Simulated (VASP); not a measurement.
# Ag3C2 in VASP: single point with PBE+D3(BJ)

Aim: the single point of Ag3C2 with PBE+D3(BJ).

All numbers are computed with VASP 6.6.1; they aren't measurements. Logs are shortened: lines on timing, memory, paths and dates and some standing lists are left out, and cuts for length are marked.

## 1. The cell of the first run

The cell holds a slab with vacuum, 40 atoms: a = 4.934 Å, b = 8.546 Å, c = 25.438 Å, α = 90.00°, β = 90.00°, γ = 90.00°.

## 2. Single point, PBE+D3(BJ)

Contents of INCAR:

```
PREC = Accurate
ENCUT = 520
EDIFF = 1E-7
ISMEAR = -1
SIGMA = 0.1
LREAL = Auto
LASPH = True
NELM = 100
ALGO = Normal
ISIF = 2
LWAVE = False
LCHARG = False
GGA = PE
IVDW = 12
NBANDS = 190
KPAR = 2
NCORE = 2
```

Contents of KPOINTS:

```
regular mesh
0
Gamma
  4 2 1
```

Contents of POSCAR:

```
Ag3C2
1.0
    4.9340000000      0.0000000000      0.0000000000
    0.0000000000      8.5459400000      0.0000000000
    0.0000000000      0.0000000000     25.4380100000
Ag C
24 16
Direct
    0.6699600000      0.6659500000      0.2946300000
    0.9978300000      0.6676800000      0.3881200000
    0.3186100000      0.6659700000      0.4813700000
    0.6448600000      0.6668200000      0.5754600000
    0.1660100000      0.8328800000      0.2952800000
    0.4977700000      0.8331300000      0.3886800000
    0.8187300000      0.8325600000      0.4816100000
    0.1451700000      0.8333600000      0.5754200000
    0.6684900000      0.3325300000      0.2947900000
    0.9981000000      0.3330200000      0.3892300000
    0.3197100000      0.3328400000      0.4818200000
    0.6455400000      0.3334900000      0.5756700000
    0.1644000000      0.5002700000      0.2954900000
    0.5015000000      0.4997800000      0.3886800000
    0.8193800000      0.4996200000      0.4817000000
    0.1452200000      0.5001600000      0.5755400000
    0.6669100000      0.0007200000      0.2949500000
    0.9992900000      0.9986600000      0.3888900000
    0.3193800000      0.9994500000      0.4817500000
    0.6452100000      0.0000400000      0.5756700000
    0.1651400000      0.1681300000      0.2950400000
    0.4994000000      0.1672400000      0.3889900000
    0.8196600000      0.1658800000      0.4818800000
    0.1454500000      0.1667900000      0.5757300000
    0.0005600000      0.5004700000      0.8010100000
    0.2505800000      0.4171800000      0.8010400000
    0.2505600000      0.7504400000      0.8010400000
    0.5005900000      0.6671400000      0.8009900000
    0.0005800000      0.0004300000      0.8011000000
    0.2505300000      0.9171500000      0.8010500000
    0.2506000000      0.2504500000      0.8010500000
    0.5005700000      0.1671800000      0.8011100000
    0.5005800000      0.5004300000      0.8011000000
    0.7505400000      0.4171500000      0.8010600000
    0.7506000000      0.7504500000      0.8010000000
    0.0005800000      0.6671800000      0.8010800000
    0.5005600000      0.0004700000      0.8010000000
    0.7505800000      0.9171800000      0.8010000000
    0.7505500000      0.2504400000      0.8010700000
    0.0005900000      0.1671400000      0.8010300000
```

Potentials or basis: VASP PAW PBE potentials, release 64 (Ag, C).

On the command line:

```
$ cat potpaw_PBE.64/Ag/POTCAR potpaw_PBE.64/C/POTCAR > POTCAR
$ mpirun -np 4 vasp_std > vasp.out
```

OUTCAR:

```text
PREC = Accurate
   ENCUT = 520
   EDIFF = 1E-7
   ISMEAR = -1
   LREAL = Auto
   LASPH = True
   NELM = 100
   ISIF = 2
   GGA = PE
   IVDW = 12
 IVDW          = 12

 ion  position               nearest neighbor table
   1  0.670  0.666  0.295-  13 2.82   5 2.83   9 2.85  17 2.86   5 2.87  13 2.87   2 2.88  14 2.90
                             6 2.91
   2  0.998  0.668  0.388-  18 2.83  14 2.84   6 2.84   6 2.84   3 2.85  10 2.86  14 2.87   5 2.87
                             1 2.88  13 2.88   7 2.90  15 2.92
   3  0.319  0.666  0.481-  15 2.84  11 2.85   7 2.85   7 2.85  19 2.85  15 2.85   2 2.85   4 2.88
                             6 2.90  14 2.90  16 2.91   8 2.92
   4  0.645  0.667  0.575-   8 2.85  16 2.85  20 2.85  12 2.85   8 2.85  16 2.85   3 2.88   7 2.91
                            15 2.91
   5  0.166  0.833  0.295-   1 2.83  13 2.84  17 2.85  17 2.86  21 2.87   1 2.87   2 2.87   6 2.89
                            18 2.89
   6  0.498  0.833  0.389-  18 2.84   2 2.84   2 2.84   7 2.85  14 2.85  18 2.85  22 2.86   5 2.89
                             3 2.90  19 2.90  17 2.90   1 2.91
   7  0.819  0.833  0.482-  15 2.85   6 2.85  19 2.85   3 2.85  23 2.85   3 2.85  19 2.85   8 2.88
                            18 2.89   2 2.90   4 2.91  20 2.92
   8  0.145  0.833  0.575-   4 2.85  16 2.85  20 2.85  20 2.85   4 2.85  24 2.85   7 2.88  19 2.90
                             3 2.92
   9  0.668  0.333  0.295-  21 2.82  17 2.84  13 2.84   1 2.85  21 2.85  13 2.87  10 2.90  14 2.90
                            22 2.90
  10  0.998  0.333  0.389-  14 2.83  22 2.84  11 2.84  22 2.85  18 2.86   2 2.86  14 2.86  15 2.89
                            23 2.89  13 2.90  21 2.90   9 2.90
  11  0.320  0.333  0.482-  10 2.84   3 2.85  15 2.85  19 2.85  23 2.85  23 2.85  15 2.85  12 2.88
                            22 2.89  14 2.91  24 2.91  16 2.91
[... 25 lines left out ...]
                            19 2.91
  25  0.001  0.500  0.801-  26 1.42  34 1.42  36 1.42
  26  0.251  0.417  0.801-  33 1.42  25 1.42  31 1.42
  27  0.251  0.750  0.801-  36 1.42  28 1.42  30 1.42
  28  0.501  0.667  0.801-  35 1.42  27 1.42  33 1.42
  29  0.001  0.000  0.801-  30 1.42  38 1.42  40 1.42
  30  0.251  0.917  0.801-  29 1.42  37 1.42  27 1.42
[... 8 lines left out ...]
  39  0.751  0.250  0.801-  32 1.42  40 1.42  34 1.42
  40  0.001  0.167  0.801-  31 1.42  39 1.42  29 1.42

  LATTYP: Found a simple orthorhombic cell.
 ALAT       =     4.9340000000
 B/A-ratio  =     1.7320510742
 C/A-ratio  =     5.1556566680

  Lattice vectors:

 A1 = (   4.9340000000,   0.0000000000,   0.0000000000)
 A2 = (   0.0000000000,   8.5459400000,   0.0000000000)
 A3 = (   0.0000000000,   0.0000000000,  25.4380100000)

Analysis of symmetry for initial positions (statically):
=====================================================================
 Subroutine PRICEL returns:
 Original cell was already a primitive cell.

 Routine SETGRP: Setting up the symmetry group for a
 simple orthorhombic supercell.

 Subroutine GETGRP returns: Found  1 space group operations
 (whereof  1 operations were pure point group operations)
 out of a pool of  8 trial point group operations.

The static configuration has the point symmetry C_1 .

Analysis of symmetry for dynamics (positions and initial velocities):
=====================================================================
 Subroutine PRICEL returns:
 Original cell was already a primitive cell.

 Routine SETGRP: Setting up the symmetry group for a
 simple orthorhombic supercell.

 Subroutine GETGRP returns: Found  1 space group operations
 (whereof  1 operations were pure point group operations)
 out of a pool of  8 trial point group operations.

The dynamic configuration has the point symmetry C_1 .

 Subroutine INISYM returns: Found  1 space group operations
 (whereof  1 operations are pure point group operations),
 and found     1 'primitive' translations

----------------------------------------------------------------------------------------

                                     Primitive cell

  volume of cell :    1072.6107

  direct lattice vectors                    reciprocal lattice vectors
     4.934000000  0.000000000  0.000000000     0.202675314  0.000000000  0.000000000
     0.000000000  8.545940000  0.000000000     0.000000000  0.117014629  0.000000000
     0.000000000  0.000000000 25.438010000     0.000000000  0.000000000  0.039311251

  length of vectors
     4.934000000  8.545940000 25.438010000     0.202675314  0.117014629  0.039311251

  position of ions in fractional coordinates (direct lattice)
     0.669960000  0.665950000  0.294630000
     0.997830000  0.667680000  0.388120000
     0.318610000  0.665970000  0.481370000
     0.644860000  0.666820000  0.575460000
     0.166010000  0.832880000  0.295280000
     0.497770000  0.833130000  0.388680000
[... 32 lines left out ...]
     0.750550000  0.250440000  0.801070000
     0.000590000  0.167140000  0.801030000

  ion indices of the primitive-cell ions
   primitive index   ion index
                 1           1
                 2           2
                 3           3
                 4           4
                 5           5
                 6           6
[... 32 lines left out ...]
                39          39
                40          40

----------------------------------------------------------------------------------------

 KPOINTS: regular mesh

Automatic generation of k-mesh.
 Grid dimensions read from file:
 generate k-points for:    4    2    1

 Generating k-lattice:

  Cartesian coordinates                     Fractional coordinates (reciprocal lattice)
     0.050668829  0.000000000  0.000000000     0.250000000  0.000000000  0.000000000
     0.000000000  0.058507315  0.000000000     0.000000000  0.500000000  0.000000000
     0.000000000  0.000000000  0.039311251     0.000000000  0.000000000  1.000000000

  Length of vectors
     0.050668829  0.058507315  0.039311251

  Shift w.r.t. Gamma in fractional coordinates (k-lattice)
     0.000000000  0.000000000  0.000000000

 Subroutine IBZKPT returns following result:
 ===========================================

 Found      6 irreducible k-points:

 Following reciprocal coordinates:
            Coordinates               Weight
  0.000000  0.000000  0.000000      1.000000
  0.250000  0.000000  0.000000      2.000000
  0.500000  0.000000  0.000000      1.000000
  0.000000  0.500000  0.000000      1.000000
  0.250000  0.500000  0.000000      2.000000
  0.500000  0.500000  0.000000      1.000000
   k-points           NKPTS =      6   k-points in BZ     NKDIM =      6   number of bands    NBANDS=    190
   number of dos      NEDOS =    301   number of ions     NIONS =     40
   total plane-waves  NPLWV = 491520
   dimension x,y,z NGX =    40 NGY =   64 NGZ =  192
   dimension x,y,z NGXF=    80 NGYF=  128 NGZF=  384
   ions per type =              24  16
   NGX,Y,Z   is equivalent  to a cutoff of  13.48, 12.45, 12.55 a.u.
   NGXF,Y,Z  is equivalent  to a cutoff of  26.96, 24.90, 25.10 a.u.
 SYSTEM =  unknown system
   PREC   = accura    normal or accurate (medium, high low for compatibility)
   ISTART =      0    job   : 0-new  1-cont  2-samecut
   ICHARG =      2    charge: 1-file 2-atom 10-const
   ISPIN  =      1    spin polarized calculation?
   LNONCOLLINEAR =      F non collinear calculations
   LSORBIT =      F    spin-orbit coupling
   LASPH  =      T    aspherical Exc in radial PAW
   ENCUT  =  520.0 eV  38.22 Ry    6.18 a.u.   9.17 15.89 47.30*2*pi/ulx,y,z
   NELM   =    100;   NELMIN=  2; NELMDL= -5     # of ELM steps
   EDIFF  = 0.1E-06   stopping-criterion for ELM
   LREAL  =      T    real-space projection
   EDIFFG = 0.1E-05   stopping-criterion for IOM
   NSW    =      0    number of steps for IOM
   IBRION =     -1    ionic relax: 0-MD 1-quasi-New 2-CG
   NFREE  =      0    steps in history (QN), initial steepest desc. (CG)
   ISIF   =      2    stress and relaxation
   ISYM   =      2    0-nonsym 1-usesym 2-fastsym
   POTIM  = 0.5000    time-step for ionic-motion
   TEBEG  =    0.0;   TEEND  =   0.0 temperature during run
   PSTRESS=    0.0 pullay stress
   NELECT =     328.0000    total number of electrons
   NUPDOWN=      -1.0000    fix difference up-down
   EMIN   =  10.00;   EMAX   =-10.00  energy-range for DOS
   EFERMI =   0.00;   METHOD = LEGACY
   ISMEAR =    -1;   SIGMA  =   0.10  broadening in eV -4-tet -1-fermi 0-gaus
   EFERMI_NEDOS =   21; number of points for ismear=-14 and -15
   IALGO  =     38    algorithm
   IMIX   =      4    mixing-type and parameters
     AMIX     =   0.40;   BMIX     =  1.00
     AMIX_MAG =   1.60;   BMIX_MAG =  1.00
  volume/ion in A,a.u.               =      26.82       180.96
  Fermi-wavevector in a.u.,A,eV,Ry     =   1.102940  2.084255 16.551184  1.216478
  Thomas-Fermi vector in A             =   2.239391
   LORBIT       =      0    0 simple, 1 ext, 2 COOP (PROOUT), +10 PAW based schemes
   GGA     = PE    functional components
   LHFCALC =     F    Hartree Fock is set to
   AEXX    =    0.0000 exact exchange contribution
   IVDW    =    12    specifies the selected vdW correction
   LEPSILON=     F    determine dielectric tensor
   LRPA    =     F    only Hartree local field effects (RPA)
 non-spin polarized calculation
  energy-cutoff  :      520.00
  volume of cell :     1072.61
 maximum number of plane-waves:     28956
 NGX is ok and might be reduce to    40
   NGX = 19   NGY = 31   NGZ = 95

 number of electron     328.0000006 magnetization

 Free energy of the ion-electron system (eV)
  ---------------------------------------------------
  ext. energy  EPLUGINS =         0.00000000
  ---------------------------------------------------
  free energy    TOTEN  =      -208.55714599 eV

  energy without entropy =     -208.32532565  energy(sigma->0) =     -208.44123582

 E-fermi :   1.6678     XC(G=0):  -6.7939

 val. band max:        1.4779209444   @ k =   0.2500   0.5000   0.0000
 cond. band min:       1.7178680352   @ k =   0.5000   0.5000   0.0000
 fundamental gap:      0.2399470908
 Fermi energy:         1.6677695344

 k-point     1 :       0.0000    0.0000    0.0000
  band No.  band energies     occupation
      1     -17.6299      2.00000
      2     -16.1660      2.00000
      3     -16.1655      2.00000
      4     -13.3504      2.00000
      5     -13.3498      2.00000
      6     -12.3979      2.00000
[... 1063 lines left out ...]
    175       3.3238      0.00000
    176       3.3255      0.00000
 [bands above 176 left out]

------------------------ aborting loop because EDIFF is reached ----------------------------------------

 Edisp (eV)  -12.69907

 E8    (eV) :    -5.4660

  FORCE on cell =-STRESS in cart. coord.  units (eV):
  Direction    XX          YY          ZZ          XY          YZ          ZX
  --------------------------------------------------------------------------------------
  -------------------------------------------------------------------------------------
  Total       0.73658     1.71774    -0.48083    -0.00847     0.01526     0.22824
  in kB       1.10025     2.56582    -0.71822    -0.01266     0.02280     0.34093
  external pressure =        0.98 kB  Pullay stress =        0.00 kB

 VOLUME and BASIS-vectors are now :
 -----------------------------------------------------------------------------
  energy-cutoff  :      520.00
  volume of cell :     1072.61
      direct lattice vectors                 reciprocal lattice vectors
     4.934000000  0.000000000  0.000000000     0.202675314  0.000000000  0.000000000
     0.000000000  8.545940000  0.000000000     0.000000000  0.117014629  0.000000000
     0.000000000  0.000000000 25.438010000     0.000000000  0.000000000  0.039311251

 POSITION                                       TOTAL-FORCE (eV/Angst)
 -----------------------------------------------------------------------------------
      3.30558      5.69117      7.49480        -0.139261      0.031323     -0.037010
      4.92329      5.70595      9.87300         0.026109     -0.087382      0.136723
      1.57202      5.69134     12.24509         0.000382      0.003349     -0.013285
      3.18174      5.69860     14.63856         0.012668     -0.007019      0.052649
      0.81909      7.11774      7.51134         0.077636      0.063161     -0.083869
      2.45600      7.11988      9.88725         0.018763      0.017984      0.016438
[... 32 lines left out ...]
      3.70321      2.14025     20.37763         0.011431      0.039296     -0.012795
      0.00291      1.42837     20.37661        -0.000272     -0.032390      0.000104
 -----------------------------------------------------------------------------------
    total drift:                                0.003950     -0.048776     -0.085287

  FREE ENERGIE OF THE ION-ELECTRON SYSTEM (eV)
  ---------------------------------------------------
  free  energy   TOTEN  =      -221.2562190037 eV

  energy  without entropy=     -221.0243986592  energy(sigma->0) =     -221.14030883
```

Wall time 15 min (4 MPI ranks of Intel Xeon Platinum 8259CL at 2.50GHz (Skylake/Cascade Lake), shared host); peak memory 0.79 GiB.

Results:

- Free energy: -221.2562 eV
- Largest force: 0.164 eV/Å
- Band gap on the k mesh: zero (bands 164 and 165 overlap by 1.34 eV)
- Dispersion energy per atom: -0.317 eV

Forces on the atoms (eV/Å):
```
Ag  -0.139  0.031 -0.037
Ag   0.026 -0.087  0.137
Ag   0.000  0.003 -0.013
Ag   0.013 -0.007  0.053
Ag   0.078  0.063 -0.084
Ag   0.019  0.018  0.016
Ag   0.001  0.011 -0.014
Ag   0.009  0.002  0.055
Ag  -0.090  0.043 -0.019
Ag   0.050  0.008  0.008
Ag  -0.001  0.011 -0.014
Ag   0.007  0.002  0.055
Ag   0.139 -0.024 -0.059
Ag  -0.109  0.014  0.020
Ag  -0.004  0.006 -0.017
Ag   0.010 -0.001  0.053
Ag  -0.035 -0.040 -0.016
Ag  -0.033  0.094  0.023
Ag  -0.005  0.006 -0.015
Ag   0.010  0.000  0.052
Ag   0.077 -0.070 -0.009
Ag  -0.040 -0.052  0.004
Ag   0.001  0.003 -0.015
Ag   0.012 -0.006  0.052
C    0.000  0.028  0.007
C   -0.005 -0.050 -0.010
C    0.010  0.040 -0.013
C    0.001 -0.033  0.006
C   -0.007  0.046 -0.036
C    0.019 -0.039 -0.019
C   -0.014  0.044 -0.007
C    0.000 -0.050 -0.040
C   -0.006  0.046 -0.036
C    0.015 -0.039 -0.017
C   -0.011  0.042 -0.003
C   -0.002 -0.049 -0.040
C   -0.002  0.028  0.008
C   -0.006 -0.051 -0.004
C    0.011  0.039 -0.013
C    0.000 -0.032  0.000
```

Caveat: the k points lie up to 0.37 Å⁻¹ apart, too coarse for converged energies and pressures of a metal; there is no dipole correction, which matters where the two faces differ.

The gap in the log of VASP goes by the Fermi energy; the results here count the filled bands.